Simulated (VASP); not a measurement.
Method: PBEsol GGA, VASP's PBE PAW potentials (set 64) (plane waves; VASP 6.6.1).

VASP ran on this input.

### INCAR
```
SYSTEM = C6Si2
PREC = Accurate
ENCUT = 520
EDIFF = 1E-7
NELM = 100
ALGO = Normal
LREAL = .FALSE.
LASPH = .TRUE.
ISMEAR = 0
SIGMA = 0.05
GGA = PS
LWAVE = .FALSE.
LCHARG = .FALSE.
LORBIT = 11
ICHARG = 11
```

### KPOINTS
```
k-points along high-symmetry lines
12
Line-mode
Reciprocal
  0.000000   0.000000   0.000000 ! GAMMA
  0.000000   0.000000  -0.500000 ! T

  0.000000   0.000000  -0.500000 ! T
 -0.328125   0.328125  -0.500000 ! H_2

 -0.343750   0.328125  -0.187500 ! H_0
  0.000000   0.500000   0.500000 ! L

  0.000000   0.500000   0.500000 ! L
  0.000000   0.000000   0.000000 ! GAMMA

  0.000000   0.000000   0.000000 ! GAMMA
 -0.335937   0.335937   0.000000 ! S_0

 -0.335937   0.328125  -0.343750 ! S_2
 -0.500000   0.000000  -1.000000 ! F

 -0.500000   0.000000  -1.000000 ! F
  0.000000   0.000000   0.000000 ! GAMMA
```

File POSCAR:
```
C6Si2
17.7512020
  0.0000000000   0.1005610923   0.1005610923
  0.1005610923   0.0000000000   0.1005610923
  0.4999999947   0.4999999947  -0.0977556257
Si C
2 6
Cart
  0.4678565486   0.4678565486  -0.0656121796
  0.0885337188   0.0885337188   0.0120273734
  0.2537190167   0.2537190167   0.1485253523
  0.2025202294   0.2025202294  -0.0013980448
  0.3537959480   0.3537959480   0.1490095133
  0.3031554117   0.3031554117  -0.0014721349
  0.3538700381   0.3538700381  -0.0521867613
  0.4032323430   0.4032323430  -0.0009879739
```

POTCAR, in this order: Si C (PBE.64 set). Program: vasp_std. Read from the step before: CHGCAR.

Output

**OSZICAR**
```
       N       E                     dE             d eps       ncg     rms          rms(c)
DAV:   1     0.983258760158E+02    0.98326E+02   -0.15597E+04  3528   0.140E+03
DAV:   2    -0.561762804421E+02   -0.15450E+03   -0.14777E+03  4865   0.237E+02
DAV:   3    -0.633316387048E+02   -0.71554E+01   -0.70453E+01  4329   0.521E+01
DAV:   4    -0.634471216791E+02   -0.11548E+00   -0.11527E+00  4606   0.678E+00
DAV:   5    -0.634485528551E+02   -0.14312E-02   -0.14307E-02  4325   0.773E-01
DAV:   6    -0.634485981901E+02   -0.45335E-04   -0.45331E-04  4624   0.123E-01
DAV:   7    -0.634485993837E+02   -0.11936E-05   -0.11928E-05  4348   0.182E-02
DAV:   8    -0.634485994354E+02   -0.51769E-07   -0.52358E-07  3944   0.326E-03
   1 F= -.63448599E+02 E0= -.63447675E+02  d E =-.184946E-02
```

File OUTCAR:
```
 val. band max:       10.1954999191   @ k =  -0.3438   0.3281  -0.1875

 cond. band min:      10.2349316592   @ k =  -0.3054   0.3054   0.0000



 k-point     1 :       0.0000    0.0000    0.0000
  band No.  band energies     occupation
      1     -11.1366      2.00000
      2      -9.6367      2.00000
      3      -7.4793      2.00000
      4      -3.5387      2.00000
      5      -3.4768      2.00000
      6       0.1154      2.00000
      7       1.5610      2.00000
      8       7.1059      2.00000
      9       7.1558      2.00000
     10       7.3245      2.00000
     11       7.3245      2.00000
     12       8.2030      2.00000
     13       8.2031      2.00000
     14       9.2547      2.00000
     15       9.2547      2.00000
     16      12.7573      0.00000
     17      15.5982      0.00000
     18      16.1246      0.00000
     19      16.1247      0.00000
     20      17.3219      0.00000
     21      17.3245      0.00000

 k-point     2 :       0.0000    0.0000   -0.0455
  band No.  band energies     occupation
      1     -11.1366      2.00000
      2      -9.6369      2.00000
      3      -7.4787      2.00000
      4      -3.6259      2.00000
      5      -3.3818      2.00000
      6       0.0790      2.00000
      7       1.6007      2.00000
      8       6.8434      2.00000
      9       7.3245      2.00000
     10       7.3245      2.00000
     11       7.4187      2.00000
     12       8.2030      2.00000
     13       8.2031      2.00000
     14       9.2547      2.00000
     15       9.2547      2.00000
     16      12.7315      0.00000
     17      15.6185      0.00000
     18      16.1245      0.00000
     19      16.1245      0.00000
     20      17.3232      0.00000
     21      17.4120      0.00000

 k-point     3 :       0.0000    0.0000   -0.0909
  band No.  band energies     occupation
      1     -11.1366      2.00000
      2      -9.6372      2.00000
      3      -7.4772      2.00000
      4      -3.7298      2.00000
...
```

The crystal is a metal in this calculation: the printed band maximum and minimum are only the highest filled and lowest empty levels at the sampled k-points, not the edges of a gap. With 32 electrons a gap would need 16 filled bands at every k-point, but at Γ only 15 are filled.

The density is held fixed in this step, so its total energy and stress have no physical meaning.

The structure was generated: C6Si2 was put into an ordered model structure (R-3m), which need not be its known phase. It was relaxed first, which changed the volume by -5 %.
